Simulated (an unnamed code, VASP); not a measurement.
# Cross-check of LaI2 (2H-LaI2, 1 layer) between VASP and the unnamed code, part 2 of 2

Aim: how closely do two programs agree when they are given the same cell, functional and k mesh? Of the first pair: The structure shown is the start of the unnamed-code relaxation below; VASP solves that cell, so the two are compared at the walk's first step.

VASP 6.6.1 and the unnamed code.

So far: Starting point; the unnamed code: relaxation, PBE.

## (3) VASP: single point, PBE, start cell, pair 1

Level of this step: VASP Kohn-Sham DFT of a periodic cell, PBE, VASP PAW PBE potentials, recommended; plane waves and PAW (I, La) (VASP).

The same cell, functional, mesh and smearing now go to VASP, with its own data sets.

Lines of VASP's logs that name or quote its potential files are left out.

INCAR reads:

```
SYSTEM = LaI2
PREC = Accurate
ENCUT = 520
EDIFF = 1E-6
ISMEAR = -1
SIGMA = 0.05
LREAL = .FALSE.
LASPH = .TRUE.
NELM = 60
ALGO = Normal
ISIF = 2
LWAVE = .FALSE.
LCHARG = .FALSE.
LDIPOL = .TRUE.
IDIPOL = 3
DIPOL = 0.5 0.5 0.500
GGA = PE
NBANDS = 20
```

POSCAR reads:

```
LaI2
1.0
    4.4419320000      0.0000000000      0.0000000000
   -2.2209660000      3.8468259539      0.0000000000
    0.0000000000      0.0000000000     21.3926448915
I La
2 1
Direct
    0.3333333333      0.6666666667      0.3973328236
    0.3333333333      0.6666666667      0.6026671764
    0.0000000000      0.0000000000      0.5000000000
```

KPOINTS reads:

```
regular mesh
0
G
  6 6 1
  0 0 0
```

Potentials, in the order of the species: I and La (PBE family, release 64).

Launch:

```sh
> mpirun -np 1 vasp_std > vasp.out
```

Numbers of over 12 decimals in the logs are rounded to 6 here.

What it wrote:

```text
[banner, memory and clock lines left out]
POSCAR found type information on POSCAR I La
 POSCAR found :  2 types and       3 ions
 LDA part: xc-table for (Slater+PW92), standard interpolation
 POSCAR, INCAR and KPOINTS ok, starting setup
 FFT: planning ... GRIDC
 FFT: planning ... GRID_SOFT
 FFT: planning ... GRID
 WAVECAR not read
 entering main loop
N       E                     dE             d eps       ncg     rms          rms(c)
DAV:   1     0.256315299769E+03    0.25632E+03   -0.78173E+03   280   0.945E+02
DAV:   2     0.403588393075E+02   -0.21596E+03   -0.20740E+03   452   0.220E+02
DAV:   3    -0.882260063951E+01   -0.49181E+02   -0.48457E+02   368   0.129E+02
DAV:   4    -0.119945944875E+02   -0.31720E+01   -0.30150E+01   484   0.327E+01
DAV:   5    -0.121127923062E+02   -0.11820E+00   -0.11637E+00   468   0.553E+00    0.436E+00
DAV:   6    -0.119971508153E+02    0.11564E+00   -0.61856E-01   480   0.629E+00    0.230E+00
DAV:   7    -0.119864614421E+02    0.10689E-01   -0.14809E-01   420   0.257E+00    0.103E+00
DAV:   8    -0.119887707899E+02   -0.23093E-02   -0.40007E-02   492   0.112E+00    0.265E-01
DAV:   9    -0.119876187565E+02    0.11520E-02   -0.61259E-03   488   0.584E-01    0.189E-01
DAV:  10    -0.119875711851E+02    0.47571E-04   -0.38862E-04   456   0.179E-01    0.126E-01
DAV:  11    -0.119874918435E+02    0.79342E-04   -0.32674E-04   396   0.917E-02    0.507E-02
DAV:  12    -0.119875285203E+02   -0.36677E-04   -0.23799E-04   360   0.644E-02    0.435E-02
DAV:  13    -0.119878589861E+02   -0.33047E-03   -0.22706E-04   480   0.921E-02    0.238E-02
DAV:  14    -0.119880459565E+02   -0.18697E-03   -0.11029E-04   396   0.663E-02    0.102E-02
DAV:  15    -0.119881145330E+02   -0.68576E-04   -0.10287E-05   496   0.195E-02    0.552E-03
DAV:  16    -0.119881847575E+02   -0.70224E-04   -0.53846E-06   404   0.143E-02    0.182E-03
DAV:  17    -0.119882221177E+02   -0.37360E-04   -0.27168E-06   276   0.824E-03    0.189E-03
DAV:  18    -0.119882385258E+02   -0.16408E-04   -0.66761E-07   236   0.419E-03    0.124E-03
DAV:  19    -0.119882407453E+02   -0.22195E-05   -0.11842E-07   176   0.230E-03    0.710E-04
DAV:  20    -0.119882431325E+02   -0.23872E-05   -0.14689E-07   168   0.235E-03    0.792E-04
DAV:  21    -0.119882433108E+02   -0.17824E-06   -0.61751E-08   168   0.210E-03
   1 F= -.11988243E+02 E0= -.11964593E+02  d E =-.473003E-01
```

OUTCAR, selected parts (step 3):

```text
 ion  position               nearest neighbor table
   1  0.333  0.667  0.397-   3 3.38   3 3.38   3 3.38
   2  0.333  0.667  0.603-   3 3.38   3 3.38   3 3.38
   3  0.000  0.000  0.500-   1 3.38   2 3.38   1 3.38   2 3.38   1 3.38   2 3.38

----------------------------------------------------------------------------------------

  volume of cell :     365.5434

  direct lattice vectors                    reciprocal lattice vectors
     4.441932000  0.000000000  0.000000000     0.225127264  0.129977287  0.000000000
    -2.220966000  3.846825954  0.000000000     0.000000000  0.259954573  0.000000000
     0.000000000  0.000000000 21.392644892     0.000000000  0.000000000  0.046745038

 Following reciprocal coordinates:
            Coordinates               Weight
  0.000000  0.000000  0.000000      1.000000
  0.166667  0.000000  0.000000      6.000000
  0.333333  0.000000  0.000000      6.000000
  0.500000  0.000000  0.000000      3.000000
  0.166667  0.166667  0.000000      6.000000
  0.333333  0.166667  0.000000     12.000000
  0.333333  0.333333  0.000000      2.000000
   k-points           NKPTS =      7   k-points in BZ     NKDIM =      7   number of bands    NBANDS=     20
   number of dos      NEDOS =    301   number of ions     NIONS =      3
   total plane-waves  NPLWV = 207360
   dimension x,y,z NGX =    36 NGY =   36 NGZ =  160
   dimension x,y,z NGXF=    72 NGYF=   72 NGZF=  320
   ions per type =               2   1
   NGX,Y,Z   is equivalent  to a cutoff of  13.47, 13.47, 12.43 a.u.
   NGXF,Y,Z  is equivalent  to a cutoff of  26.95, 26.95, 24.87 a.u.
 SYSTEM =  LaI2
   PREC   = accura    normal or accurate (medium, high low for compatibility)
   ISTART =      0    job   : 0-new  1-cont  2-samecut
   ICHARG =      2    charge: 1-file 2-atom 10-const
   ISPIN  =      1    spin polarized calculation?
   LNONCOLLINEAR =      F non collinear calculations
   LSORBIT =      F    spin-orbit coupling
[...]
PSTRESS=    0.0 pullay stress
   NELECT =      25.0000    total number of electrons
   NUPDOWN=      -1.0000    fix difference up-down
   EMIN   =  10.00;   EMAX   =-10.00  energy-range for DOS
   EFERMI =   0.00;   METHOD = LEGACY
   ISMEAR =    -1;   SIGMA  =   0.05  broadening in eV -4-tet -1-fermi 0-gaus
   EFERMI_NEDOS =   21; number of points for ismear=-14 and -15
   IALGO  =     38    algorithm
   IMIX   =      4    mixing-type and parameters
     AMIX     =   0.40;   BMIX     =  1.00
     AMIX_MAG =   1.60;   BMIX_MAG =  1.00
  volume/ion in A,a.u.               =     121.85       822.27
  Fermi-wavevector in a.u.,A,eV,Ry     =   0.669487  1.265146  6.098298  0.448212
  Thomas-Fermi vector in A             =   1.744716
   LORBIT       =      0    0 simple, 1 ext, 2 COOP (PROOUT), +10 PAW based schemes
   GGA     = PE    functional components
   LHFCALC =     F    Hartree Fock is set to
   AEXX    =    0.0000 exact exchange contribution
   IVDW    =     0    specifies the selected vdW correction
   LEPSILON=     F    determine dielectric tensor
   LRPA    =     F    only Hartree local field effects (RPA)
 non-spin polarized calculation
  energy-cutoff  :      520.00
  volume of cell :      365.54
 maximum number of plane-waves:      9870
 NGX is ok and might be reduce to    36
   NGX = 17   NGY = 17   NGZ = 79

 dipolmoment           0.000000      0.000000      0.000000 electrons x Angstroem

 number of electron      24.9999998 magnetization

 dipolmoment           0.000000      0.000000     -0.000000 electrons x Angstroem

 Free energy of the ion-electron system (eV)
  ---------------------------------------------------
  PAW double counting   =      1420.32774949    -1369.52166317
  entropy T*S    EENTRO =        -0.04730035
  ext. energy  EPLUGINS =         0.00000000
  ---------------------------------------------------
  free energy    TOTEN  =       -11.98824331 eV

  energy without entropy =      -11.94094296  energy(sigma->0) =      -11.96459314

 E-fermi :  -0.7180

 val. band max:       -0.7517945769   @ k =   0.1667   0.1667   0.0000
 cond. band min:      -0.6944966854   @ k =   0.3333   0.1667   0.0000
 fundamental gap:      0.0572978915
 Fermi energy:        -0.7180138292

 k-point     1 :       0.0000    0.0000    0.0000
  band No.  band energies     occupation
      1     -34.6382      2.00000
      2     -18.4458      2.00000
      3     -18.1682      2.00000
      4     -18.1682      2.00000
      5     -14.4272      2.00000
      6     -14.0997      2.00000
      7      -5.3737      2.00000
      8      -4.0346      2.00000
      9      -3.7198      2.00000
     10      -3.7198      2.00000
     11      -3.6299      2.00000
     12      -3.6299      2.00000
     13      -0.5463      0.06250
     14      -0.1154      0.00001
     15       0.1079      0.00000
     16       0.1079      0.00000
     17       0.1636      0.00000
     18       0.1835      0.00000
     19       0.1835      0.00000
     20       0.2847      0.00000

 k-point     2 :       0.1667    0.0000    0.0000
  band No.  band energies     occupation
      1     -34.6342      2.00000
      2     -18.4159      2.00000
      3     -18.2472      2.00000
      4     -18.1827      2.00000
      5     -14.3340      2.00000
      6     -14.1054      2.00000
      7      -5.1961      2.00000
      8      -4.2466      2.00000
      9      -4.2380      2.00000
     10      -3.8146      2.00000
     11      -3.7824      2.00000
     12      -3.7268      2.00000
     13      -0.6382      0.33675
     14      -0.0351      0.00000
     15       0.0704      0.00000
     16       0.1095      0.00000
     17       0.1246      0.00000
     18       0.1767      0.00000
     19       0.1917      0.00000
     20       0.2560      0.00000

 k-point     3 :       0.3333    0.0000    0.0000
  band No.  band energies     occupation
      1     -34.6261      2.00000
      2     -18.3963      2.00000
      3     -18.3547      2.00000
      4     -18.2116      2.00000
      5     -14.1508      2.00000
      6     -14.1180      2.00000
      7      -5.0939      2.00000
      8      -4.7686      2.00000
      9      -4.7414      2.00000
     10      -4.0500      2.00000
     11      -4.0230      2.00000
     12      -3.7599      2.00000
     13      -0.8417      1.84461
     14      -0.0102      0.00000
     15       0.0454      0.00000
     16       0.0462      0.00000
     17       0.1760      0.00000
     18       0.1799      0.00000
     19       0.1934      0.00000
     20       0.2637      0.00000

------------------------ aborting loop because EDIFF is reached ----------------------------------------

 vacuum level on the upper side and lower side of the slab       (xc-potential included)        -0.209        -0.209

  FORCE on cell =-STRESS in cart. coord.  units (eV):
  Direction    XX          YY          ZZ          XY          YZ          ZX
  --------------------------------------------------------------------------------------
  augment  -115.25966  -115.25965  -115.28967     0.00001     0.00000    -0.00000
  -------------------------------------------------------------------------------------
  Total       -1.8486326     -1.8486326     -2.6699644      0.0000000     -0.0000000      0.0000000
  in kB       -8.1025603     -8.1025603    -11.7024591      0.0000000     -0.0000000      0.0000000
  external PRESSURE =      -9.3025266 kB  Pullay stress =       0.0000000 kB

 VOLUME and BASIS-vectors are now :
 -----------------------------------------------------------------------------
  energy-cutoff  :      520.00
  volume of cell :      365.54
      direct lattice vectors                 reciprocal lattice vectors
     4.441932000  0.000000000  0.000000000     0.225127264  0.129977287  0.000000000
    -2.220966000  3.846825954  0.000000000     0.000000000  0.259954573  0.000000000
     0.000000000  0.000000000 21.392644892     0.000000000  0.000000000  0.046745038

 POSITION                                       TOTAL-FORCE (eV/Angst)
 -----------------------------------------------------------------------------------
     -0.00000      2.56455      8.50000        -0.000000      0.000000      0.606272
     -0.00000      2.56455     12.89264         0.000000      0.000000     -0.606272
      0.00000      0.00000     10.69632         0.000000     -0.000000      0.000000
 -----------------------------------------------------------------------------------
    total drift:                                0.000000     -0.000000     -0.000000

  FREE ENERGIE OF THE ION-ELECTRON SYSTEM (eV)
  ---------------------------------------------------
  free  energy   TOTEN  =       -11.9882433108 eV

  energy  without entropy=      -11.9409429631  energy(sigma->0) =      -11.96459314

 vacuum level on the upper side and lower side of the slab         3.074         3.074

[... 4 further parts left out ...]
```

## (4) Comparison

Known differences besides the potentials themselves: the data sets hold 45 valence electrons in the unnamed code (on its default PAW (the set named soft_2) files) and 25 in VASP; the cutoff is 420 eV in the unnamed code and 520 eV in VASP. Total energies have different zeros and are not compared.

Forces (eV/Å; atoms numbered as in POSCAR):

```tsv
atom	unnamed code x, y, z	VASP x, y, z
I1	0.000, 0.000, 0.598	0.000, 0.000, 0.606
I2	0.000, 0.000, -0.598	0.000, 0.000, -0.606
La3	0.000, 0.000, 0.000	0.000, 0.000, 0.000
```

The forces differ by 3.8 meV/Å r.m.s., which is 1.3 % of the r.m.s. force of 0.286 eV/Å (both taken over all components). Where the cell holds vacuum, a pressure given here is an average over it and none of the material.

## (5) the unnamed code: relaxation, PBE

This run makes the geometry at which the two programs are then compared.

The structure compared here is the end of the unnamed-code relaxation.

This is the run of step 2 again, met here at its other cell.

## (6) VASP: single point, PBE, cell relaxed in part, pair 2

The same cell, functional, mesh and smearing now go to VASP, with its own data sets.

INCAR is that of step 3.

POSCAR reads:

```
LaI2
1.0
    4.3460741432      0.0000000000      0.0000000000
   -2.1730370716      3.7638106147      0.0000000000
    0.0000000000      0.0000000000     21.3926448915
I La
2 1
Direct
    0.3333333333      0.6666666667      0.4028213861
    0.3333333333      0.6666666667      0.5971787181
    0.0000000000      0.0000000000      0.4999998959
```

KPOINTS is that of step 3.

Launch:

```sh
> mpirun -np 1 vasp_std > vasp.out
```

What it wrote:

```text
[... set-up lines as in an earlier step ...]
 entering main loop
N       E                     dE             d eps       ncg     rms          rms(c)
DAV:   1     0.262696544052E+03    0.26270E+03   -0.81375E+03   280   0.975E+02
DAV:   2     0.413056374864E+02   -0.22139E+03   -0.21251E+03   484   0.216E+02
DAV:   3    -0.921020444061E+01   -0.50516E+02   -0.49934E+02   332   0.129E+02
DAV:   4    -0.122358767257E+02   -0.30257E+01   -0.29261E+01   452   0.338E+01
[...]
DAV:  19    -0.121081300289E+02   -0.45524E-05   -0.29136E-07   180   0.340E-03    0.112E-03
DAV:  20    -0.121081310696E+02   -0.10407E-05   -0.72569E-08   176   0.304E-03    0.415E-04
DAV:  21    -0.121081316543E+02   -0.58471E-06   -0.30629E-08   144   0.128E-03
   1 F= -.12108132E+02 E0= -.12087147E+02  d E =-.419683E-01
```

From OUTCAR (step 6):

```text
 POSITION                                       TOTAL-FORCE (eV/Angst)
 -----------------------------------------------------------------------------------
     -0.00000      2.50921      8.61741        -0.000000      0.000000      0.008143
     -0.00000      2.50921     12.77523        -0.000000      0.000000     -0.008143
      0.00000      0.00000     10.69632         0.000000     -0.000000      0.000000
 -----------------------------------------------------------------------------------
    total drift:                                0.000000     -0.000000      0.002450

  FREE ENERGIE OF THE ION-ELECTRON SYSTEM (eV)
  ---------------------------------------------------
  free  energy   TOTEN  =       -12.1081316543 eV

  energy  without entropy=      -12.0661633226  energy(sigma->0) =      -12.08714749

[... 1 further part left out ...]
[key lines of the parts left out:]
E-fermi :  -0.4937
```

## (7) Comparison

What differs besides the data sets and the points named for the pairs above, as far as they apply: the data sets hold 45 valence electrons in the unnamed code (on its default PAW (the set named soft_2) files) and 25 in VASP; the unnamed code's pressure holds a Pulay correction, VASP's none. Total energies have different zeros and are not compared.

Compared:

```tsv
quantity	unnamed code	VASP	difference
pressure (GPa)	0.00	-0.02	+0.02
```

The largest component of a force difference here is 10 meV/Å. Where the cell holds vacuum, a pressure given here is an average over it and none of the material.

## (8) What came out

```json
{
  "r.m.s. force difference (single point, PBE, start cell, pair 1)": "1.3 % of the r.m.s. force",
  "difference in pressure (single point, PBE, cell relaxed in part, pair 2)": "0.020 GPa"
}
```

What this shows: The r.m.s. force difference is 1.3 % of the r.m.s. force (single point, PBE, start cell, pair 1), within the 3 % picked in this series as the mark of a large difference. The data sets hold unlike numbers of valence electrons (45 in the unnamed code and 25 in VASP), so part of the differences may come from the potentials. How closely two codes agree says nothing of how well the functional describes the real material.

[Lines on the potential files, build, host, timing and source positions are cut from VASP's logs without a mark.]

[Logs are printed without paths, hosts, clocks, repeated set-up lines and the standing remarks that a program may print on its own settings, such as how far it seeks lower states.]

[Hosts, paths, dates, database ids (printed as entryN), source tags and the programs' standing remarks are cut or masked in the printed files.]

[VASP runs that did not converge can be left out without a line of their own.]
